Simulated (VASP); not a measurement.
All values below come from exact exchange on PBE orbitals, VASP's PBE PAW potentials (set 64) (plane waves; VASP 6.6.1).

VASP ran on this input.

### POSCAR
```
MgO
1
    0.0000000000     2.1327010000     2.1327010000
    2.1327010000     0.0000000000     2.1327010000
    2.1327010000     2.1327010000     0.0000000000
Mg O
1 1
Direct
  0.0000000000   0.0000000000   0.0000000000
  0.5000000000   0.5000000000   0.5000000000
```

### KPOINTS
```
Automatic mesh
0
Gamma
4 4 4
0 0 0
```

**INCAR**
```
SYSTEM = MgO
PREC = Normal
ENCUT = 500
EDIFF = 1E-8
NELM = 1
ALGO = Eigenval
LREAL = .FALSE.
LASPH = .TRUE.
ISMEAR = 0
SIGMA = 0.01
GGA = PE
LWAVE = .FALSE.
LCHARG = .FALSE.
AEXX = 1.0
ALDAC = 0.0
AGGAC = 0.0
LHFCALC = .TRUE.
PRECFOCK = Normal
ISYM = 3
```

POTCAR, in this order: Mg_sv_GW O_GW_new (PBE.64 set). Program: vasp_std. Read from the step before: WAVECAR.

The resulting files:

File OSZICAR:
```
       N       E                     dE             d eps       ncg     rms          rms(c)
EIG:   1    -0.367114793280E+02   -0.36711E+02    0.00000E+00     0   0.000E+00
   1 F= -.36711479E+02 E0= -.36711479E+02  d E =-.182002-106
```

OUTCAR:
```
------------------------ aborting loop because EDIFF is reached ----------------------------------------
  volume of cell :       19.40
      direct lattice vectors                 reciprocal lattice vectors
     0.000000000  2.132701000  2.132701000    -0.234444491  0.234444491  0.234444491
     2.132701000  0.000000000  2.132701000     0.234444491 -0.234444491  0.234444491
     2.132701000  2.132701000  0.000000000     0.234444491  0.234444491 -0.234444491
  FREE ENERGIE OF THE ION-ELECTRON SYSTEM (eV)
  ---------------------------------------------------
  free  energy   TOTEN  =       -36.7114793280 eV

  energy  without entropy=      -36.7114793280  energy(sigma->0) =      -36.71147933

  exchange ACFDT corr.  =         0.00000000  see jH, gK, PRB 81, 115126
```
(Selected blocks of OUTCAR.)

The total energy is the Hartree–Fock expression evaluated once on PBE orbitals; it holds no correlation energy.

The compound is MgO in the rock salt structure. This cell is one point of a volume scan, at 1.04 of the reference volume. The k-mesh is coarse (spacing up to 0.64 per Å, 2π included), so the numbers may not be converged in it.
